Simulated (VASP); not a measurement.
VASP ran on this input.

INCAR:
```
SYSTEM = NaCl
PREC = Accurate
ENCUT = 400
EDIFF = 1E-6
NELM = 100
ALGO = Normal
LREAL = .FALSE.
LASPH = .TRUE.
ISMEAR = 0
SIGMA = 0.05
LWAVE = .FALSE.
LCHARG = .FALSE.
ISIF = 2
METAGGA = R2SCAN
LEPSILON = .TRUE.
```

### POSCAR
```
NaCl
1
    0.0000000000     2.8764000000     2.8764000000
    2.8764000000     0.0000000000     2.8764000000
    2.8764000000     2.8764000000     0.0000000000
Na Cl
1 1
Direct
  0.0000000000   0.0000000000   0.0000000000
  0.5000000000   0.5000000000   0.5000000000
```

### KPOINTS
```
Automatic mesh
0
Gamma
6 6 6
0 0 0
```

POTCAR, in this order: Na_pv Cl (PBE.64 set). Program: vasp_std.

VASP stopped with an error.

Question: Read the input: what went wrong, and how is it fixed?

Answer: The cause: LEPSILON was set with a meta-GGA. VASP stops with an error: You have switched on METAGGA and linear-response routines. This combination is currently not supported. If you have selected LEPSILON=.TRUE., you can try using LCALCEPS=.TRUE. instead. In all other cases, VASP will stop. SOOO sorry... ----> I REFUSE TO CONTINUE WITH THIS SICK JOB ... BYE!!! <---- To mend it, use a GGA with LEPSILON, or finite fields (LCALCEPS) with the meta-GGA. The plain static run on this cell (PBE GGA, plane waves, VASP's PBE PAW potentials (set 64)) converges, and its OSZICAR ends with
```
   1 F= -.67747290E+01 E0= -.67747290E+01  d E =-.295514E-16
```

The compound is NaCl in the rock salt structure. The cell was not relaxed at this level.
